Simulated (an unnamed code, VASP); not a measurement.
**PtSe2: VASP beside the unnamed code**

Wanted: the spread between two codes on one cell, functional and k mesh. Of the first pair: The structure shown is the start of the unnamed-code relaxation below; VASP solves that cell, so the two are compared at the walk's first step.

Calculated with the unnamed code; plane waves, with VASP 6.6.1 beside it; r2SCAN with D3(BJ).

## Step 1: The starting structure

The structure is trigonal, space group P-3m1 (No. 164). Conventional cell: a = 3.640 Å, b = 3.640 Å, c = 5.080 Å, α = 90.00°, β = 90.00°, γ = 120.00°. Nearest to Se lie 3 Pt at 2.47 Å. Nearest to Pt lie 6 Se at 2.47 Å. Farther neighbours and most contacts between anions are not listed.

## Step 2: unnamed code: relaxation, r2SCAN with D3(BJ)

The unnamed code runs on its default PAW (the set named soft_2) files.

The two programs are compared at the cell with which this relaxation starts, whose forces are those of its first step.

Input file input.yaml:

```yaml
crystal:
  lattice:
    - [3.64, 0.0, 0.0]
    - [-1.82, 3.1523324698, 0.0]
    - [0.0, 0.0, 5.08]
  atoms:
    - { symbol: Se, position: [0.3333333333, 0.6666666667, 0.0] }
    - { symbol: Pt, position: [0.0, 0.0, 0.2559055118] }
    - { symbol: Se, position: [0.6666666667, 0.3333333333, 0.5118110236] }
kpoints:
  mp_grid: { grid: [8, 8, 6] }
scf:
  occupations: { method: fixed }
  max_iter: 120
hamiltonian:
  xc: r2scan
  dispersion: d3bj
output: {}
relax:
  f_tol: 0.01
  max_steps: 40
  cell: { fix: [a, b, angles] }
```

Launch:

```bash
dft run input.yaml --threads 4 --pin off --max-ram 10240MiB --backend cpu --events-out ev --progress --plain --runs-dir out
```

Numbers of over 12 decimals in the logs are rounded to 6 here.

Output:

```text
Warning: the engine holds no damping parameters fitted to this dispersion correction and functional, so the run takes those fitted to r2scan beside the three-body term, which d3bj leaves out (hamiltonian.dispersion, under Limitations)
Engine: dft, x86_64-unknown-linux-gnu
Pseudopotentials: kind: paw
Pseudopotential: Se, paw, valence charge 16, recommended cutoff 500 eV (meta_gga), Se.paw
Pseudopotential: Pt, paw, valence charge 18, recommended cutoff 500 eV (meta_gga), Pt.paw
Functional definition: r2SCAN
  parameter k0 = 0.174
  parameter k1 = 0.065
  parameter a1 = 4.9479
  exchange = r2scan_x(k0 = k0, k1 = k1, a1 = a1)
  correlation = r2scan_c
Crystal: 3 atoms, lattice volume = 58.290 Å³
Basis set: ecut = 500 eV, 1507 PW (Γ), exchange–correlation on 108×108×160 points (64 copies of the dense FFT grid, shifted against one another)
Bands: 30, of which v1, the nominal top of the filled ones, is band 25 counted from 1 (24 counted from 0)
Symmetry: 12 space group operations
Space group: P-3m1 (ITA 164), of the structure as read, at distance tolerance 3.9e-5 Å
k-points: 50 of 384
Non-local potential: Se, projectors of the file, l = 0: 2, l = 1: 2, l = 2: 3, l = 3: 1
Non-local potential: Pt, projectors of the file, l = 0: 3, l = 1: 2, l = 2: 2, l = 3: 1
PAW form: soft (Blöchl's): semilocal exchange-correlation on the pseudo side does not see the compensation charge
PAW frozen core: Se, regenerated for the run's functional (the file was generated under x = pbe(κ = 0.804, μ = 0.219515), c = pbe(β = 0.066725))
PAW frozen core: Pt, regenerated for the run's functional (the file was generated under x = pbe(κ = 0.804, μ = 0.219515), c = pbe(β = 0.066725))
PAW one-centre angular grid: Se, 590 points (default); XC on 160 Gauss nodes
PAW one-centre angular grid: Pt, 590 points (default); XC on 160 Gauss nodes
Initial density: superposition of atomic densities (neutral atoms: chi_scale 0, normalization atom), corrected by the library's trained network
Initial wavefunctions: pseudopotential atomic-orbital guess
Functional: x = r2scan, c = r2scan; τ floored in thin density (d = 2e-4 eV/Å³)
SCF iter   1: F=—  HF=-23494.895025 eV  |F-HF|=—  |Δ(HF+E_count)|=         —  Δρ=7.03e-3  dr2=1.26e-2  dr2_τ=6.02e-2  ethr=1.77e-3  ⟨swp⟩=4.3  Hψ=5024  notcnv=0  defer=150
preconditioner: auto → Resta (q_TF=auto, 2.659 Å⁻¹)  ε∞=5.2  [insulator: Δε(μ)=0.043 eV  Ē_g=11.081 eV  n_scr=22 (ndim 8)  ℏωp=22.8 eV  f_vac=0.026  ε∞_Penn≈5.2]
SCF iter   2: F=—  HF=-23494.934198 eV  |F-HF|=—  |Δ(HF+E_count)|=   3.92e-2  Δρ=4.56e-3  dr2=5.59e-3  dr2_τ=3.50e-4  ethr=2.52e-5  ⟨swp⟩=2.0  Hψ=3122  notcnv=0  defer=150
SCF iter   3: F=—  HF=-23494.935139 eV  |F-HF|=—  |Δ(HF+E_count)|=   9.41e-4  Δρ=1.18e-3  dr2=7.08e-4  dr2_τ=6.14e-5  ethr=1.12e-5  ⟨swp⟩=2.0  Hψ=1706  notcnv=0  defer=150
SCF iter   4: F=—  HF=-23494.935212 eV  |F-HF|=—  |Δ(HF+E_count)|=   7.30e-5  Δρ=3.12e-4  dr2=5.58e-5  dr2_τ=1.19e-5  ethr=1.42e-6  ⟨swp⟩=2.0  Hψ=2100  notcnv=0  defer=150
SCF iter   5: F=—  HF=-23494.935220 eV  |F-HF|=—  |Δ(HF+E_count)|=   8.57e-6  Δρ=1.66e-4  dr2=1.62e-5  dr2_τ=2.05e-6  ethr=1.12e-7  ⟨swp⟩=2.1  Hψ=2065  notcnv=0  defer=58
SCF iter   6: F=—  HF=-23494.935220 eV  |F-HF|=—  |Δ(HF+E_count)|=   9.06e-7  Δρ=3.08e-5  dr2=5.99e-7  dr2_τ=4.72e-8  ethr=3.24e-8  ⟨swp⟩=3.0  Hψ=2519  notcnv=0  defer=79
SCF iter   7: F=-23494.935220 eV  HF=-23494.935220 eV  |F-HF|=1.07e-8  |Δ(HF+E_count)|=   3.15e-7  Δρ=8.10e-6  dr2=3.18e-8  dr2_τ=2.30e-9  ethr=2.00e-10  ⟨swp⟩=4.2  Hψ=5459  notcnv=0
SCF 1 converged in 7 iterations: F = -23494.935220 eV  dr2 = 3.18e-8
  greatest PAW one-centre occupation: 1.000 electrons in one spin orbital (limit 2), on the Pt atom at site 1 (counted from 0), in its partial waves of l = 0
relax step   1: F+E_penalty+E_count = -23494.93521986 eV  Δ(F+E_penalty+E_count) = +0.000e0 eV  max|allowed force component| = 4.152e-1 eV/Å  Δτ_max = 0.0000 Å  P = +8.378 GPa  Ω = 58.290 Å³  fix = [a, b, alpha, beta, gamma]  reactions: a +9.777, b +9.777 GPa  (7 SCF iters, dr2 threshold 1.00e-7 eV, accepted)
[...]
relax step   3: F+E_penalty+E_count = -23494.99134917 eV  Δ(F+E_penalty+E_count) = -1.424e-2 eV  max|allowed force component| = 7.511e-2 eV/Å  Δτ_max = 0.0640 Å  P = +3.258 GPa  Ω = 63.254 Å³  energy of the carried Pulay correction = -7.525e-4 eV  fix = [a, b, alpha, beta, gamma]  reactions: a +4.566, b +4.566 GPa  (7 SCF iters, dr2 threshold 3.00e-7 eV, accepted)
[...]
relax step   4: F+E_penalty+E_count = -23494.99195180 eV  Δ(F+E_penalty+E_count) = -6.026e-4 eV  max|allowed force component| = 1.093e-2 eV/Å  Δτ_max = 0.0004 Å  P = +2.806 GPa  Ω = 63.528 Å³  energy of the carried Pulay correction = -7.923e-4 eV  fix = [a, b, alpha, beta, gamma]  reactions: a +4.136, b +4.136 GPa  (4 SCF iters, dr2 threshold 3.00e-7 eV, accepted)
[...]
relax step   5: F+E_penalty+E_count = -23494.99198706 eV  Δ(F+E_penalty+E_count) = -3.525e-5 eV  max|allowed force component| = 2.094e-3 eV/Å  Δτ_max = 0.0030 Å  P = +2.670 GPa  Ω = 63.732 Å³  energy of the carried Pulay correction = -8.217e-4 eV  fix = [a, b, alpha, beta, gamma]  reactions: a +3.995, b +3.995 GPa  (5 SCF iters, dr2 threshold 5.43e-8 eV, accepted)
[...]
relax step   6: F+E_penalty+E_count = -23494.99315920 eV  Δ(F+E_penalty+E_count) = -1.172e-3 eV  max|allowed force component| = 2.096e-3 eV/Å  Δτ_max = 0.0000 Å  P = +2.677 GPa  Ω = 63.732 Å³  fix = [a, b, alpha, beta, gamma]  reactions: a +3.997, b +3.997 GPa  stress off target by 3.65e-2 GPa on what of the cell is left free  SCF on the basis re-selected at this cell (its energy is not comparable with the rows above)  (8 SCF iters)
basis re-selected at this cell: Δ(F+E_penalty+E_count) = -1.172e-3 eV, ΔP = +0.007 GPa vs the last step (what re-selecting the basis moved, of the pressure what is left beyond the Pulay correction that the steps carried, after the strain that the cell walked since its last selection, with what the two solves' SCF thresholds leave and, on support functions, any second-order correction that the steps lacked; it is no measure of the basis error at this ecutwfc). The dense FFT grid was sized anew with the basis: this SCF ran on 27×27×45 points, the steps before it on 27×27×40, so part of this shift can come from that change (see relax.cell in the input reference). [rest of the remark cut]
SCF converged after 8 iterations
Free energy (F): -23494.993159 eV
Harris-Foulkes:  -23494.993159 eV  (|F-HF|=3.64e-12)
Internal energy: -23494.993159 eV  (E = F + TS)
E sigma→0 (E₀):  -23494.993159 eV
Fermi energy:    12.046114 eV
--- Per-component energies (eV) ---
  E_band       = -1045.012411
  E_kinetic    = 875.991261
  E_local      = -7252.015650  (includes V_loc(G=0)·N_el)
  E_nonlocal   = -988.146284
  E_hartree    = 3361.754496
  E_xc         = -447.509979
  E_vxc        = -550.364945  (∫ρ·V_xc dr)
  E_paw        = -13330.870420  (= ΣΔE_a)
  E_vpaw       = 113.956407  (= ΣTr[D̂ρ^β])
  E_aug_tail   = -0.000269  (compensation charges beyond the density's cutoff)
  E_vtau       = 32.058151  (kinetic-family band-sum trace: ∫τ·v_τ [+ j·A + Jᵃ·Aᵃ] dr)
  E_ewald      = -5709.796712
  E_disp       = -0.638569  (pairwise vdW)
  E_core_change = -3.761035  (= ΣΔE_core)
  E_smearing   = -0.000000  (= −TS)
  E_closure    = 0.000000  (closes the sum)
  Σ components = -23494.993159   (vs F -23494.993159, Δ=0.00e0)
--- Forces (eV/Å), atoms counted from 1 ---
  atom   1  Se    -0.00000000     0.00000000    -0.00209590
  atom   2  Pt     0.00000000    -0.00000000     0.00000000
  atom   3  Se     0.00000000    -0.00000000     0.00209590
  max |Σ_I F_I| component: 2.31e-18 eV/Å
--- Stress (GPa, compression-positive) ---
        3.996671      -0.000000       0.000000
       -0.000000       3.996671      -0.000000
        0.000000      -0.000000       0.036530
  P = ⅓ Tr σ = 2.6766 GPa (26.766 kbar)
--- Relaxed structure (5 steps of the walk, 5 accepted, 1 SCFs on fresh bases) ---
  F+E_penalty+E_count = -23494.99315920 eV   max|allowed force component| = 2.096e-3 eV/Å   (the final SCF, on the basis selected at the relaxed cell)
  cell:  # Å, volume = 63.7317 Å³
    - [3.640000, 0, 0]
    - [-1.820000, 3.152332, 0]
    - [0, 0, 5.554209]
  atoms:
    - { symbol: Se, position: [0.333333, 0.666667, 0.013671] }
    - { symbol: Pt, position: [0, 0, 0.2559055118] }
    - { symbol: Se, position: [0.666667, 0.333333, 0.498140] }
```

Wall time 10 s (4 threads of Intel Xeon Platinum 8488C (Sapphire Rapids), shared host); peak memory 0.66 GiB.

The column dr2 measures how far the density is from self-consistency, as an energy; F and HF (Harris–Foulkes) agree once it is small.

## Step 3: VASP: single point, r2SCAN with D3(BJ), start cell, pair 1

The same cell, functional and mesh now go to VASP, with its own data sets.

Lines of VASP's logs that name or quote its potential files are left out.

Input file INCAR:

```
SYSTEM = PtSe2
PREC = Accurate
ENCUT = 440
EDIFF = 1E-06
NELM = 120
ISMEAR = 0
SIGMA = 0.01
LREAL = .FALSE.
ALGO = Normal
METAGGA = R2SCAN
IVDW = 12
VDW_S6 = 1
VDW_S8 = 0.78981345
VDW_A1 = 0.49484001
VDW_A2 = 5.73083694
LASPH = .TRUE.
NBANDS = 17
LORBIT = 11
LWAVE = .FALSE.
LCHARG = .FALSE.
ISIF = 2
GGA_COMPAT = .FALSE.
EFERMI = MIDGAP
LMIXTAU = .TRUE.
KPAR = 2
```

Input file POSCAR:

```
PtSe2
1.0
    3.6400000000      0.0000000000      0.0000000000
   -1.8200000000      3.1523320000      0.0000000000
    0.0000000000      0.0000000000      5.0800000000
Se Pt
2 1
Direct
    0.3333333862      0.6666667724      0.0000000000
    0.6666666138      0.3333332276      0.5118110236
    0.0000000000      0.0000000000      0.2559055118
```

Input file KPOINTS:

```
Automatic mesh
0
Gamma
8 8 6
0 0 0
```

Potentials, in the order of the species: Se and Pt (PBE family, release 64).

Launch:

```bash
mpirun -np 2 vasp_std
```

Output:

```text
[banner, memory and clock lines left out]
running    2 mpi-ranks, on    1 nodes
 distrk:  each k-point on    1 cores,    2 groups
 distr:  one band on    1 cores,    1 groups

 POSCAR found type information on POSCAR SePt
 POSCAR found :  2 types and       3 ions
|                                                                             |
|               ----> ADVICE to this user running VASP <----                  |
|                                                                             |
|     You enforced a specific xc type in the INCAR file but a different       |
|     [... a line on the potential file left out ...]
|     I HOPE YOU KNOW WHAT YOU ARE DOING!                                     |
|                                                                             |

 LDA part: xc-table for (None), standard interpolation
 POSCAR, INCAR and KPOINTS ok, starting setup
 FFT: planning ... GRIDC
 FFT: planning ... GRID_SOFT
 FFT: planning ... GRID
 WAVECAR not read
 entering main loop
       N       E                     dE             d eps       ncg     rms          rms(c)
DAV:   1     0.314115216531E+02    0.31412E+02   -0.97130E+03  1700   0.104E+03
DAV:   2    -0.831435933207E+02   -0.11456E+03   -0.11170E+03  2171   0.212E+02
DAV:   3    -0.872732028796E+02   -0.41296E+01   -0.41110E+01  2021   0.419E+01
DAV:   4    -0.872985954400E+02   -0.25393E-01   -0.25387E-01  2215   0.360E+00
DAV:   5    -0.872988683116E+02   -0.27287E-03   -0.27287E-03  2072   0.353E-01    0.146E+01
DAV:   6    -0.820519388366E+02    0.52469E+01   -0.71728E+00  1792   0.261E+01    0.997E+00
DAV:   7    -0.812754638144E+02    0.77648E+00   -0.14225E+00  1709   0.119E+01    0.469E+00
DAV:   8    -0.812546064794E+02    0.20857E-01   -0.14976E-01  1916   0.282E+00    0.114E+00
DAV:   9    -0.813092296635E+02   -0.54623E-01   -0.68330E-02  1747   0.229E+00    0.196E-01
DAV:  10    -0.813136634887E+02   -0.44338E-02   -0.85792E-03  1902   0.702E-01    0.150E-01
DAV:  11    -0.813142994050E+02   -0.63592E-03   -0.12160E-03  2000   0.283E-01    0.102E-01
DAV:  12    -0.813141953675E+02    0.10404E-03   -0.92767E-04  1753   0.260E-01    0.449E-02
DAV:  13    -0.813146472832E+02   -0.45192E-03   -0.18509E-04  1745   0.140E-01    0.140E-02
DAV:  14    -0.813146626602E+02   -0.15377E-04   -0.36665E-05  1842   0.396E-02    0.117E-02
DAV:  15    -0.813146869876E+02   -0.24327E-04   -0.11117E-05  1792   0.330E-02    0.335E-03
DAV:  16    -0.813146869240E+02    0.63649E-07   -0.74702E-07  1021   0.888E-03
   1 F= -.82016023E+02 E0= -.82015993E+02  d E =-.607253E-04
```

(Continued in part 2 of 2.)

[Lines on the potential files, build, host, timing and source positions are cut from VASP's logs without a mark.]

[Logs are printed without paths, hosts, clocks, repeated set-up lines and the standing remarks that a program may print on its own settings, such as how far it seeks lower states.]

[Hosts, paths, dates, database ids (printed as entryN), source tags and the programs' standing remarks are cut or masked in the printed files.]

[VASP runs that did not converge can be left out without a line of their own.]
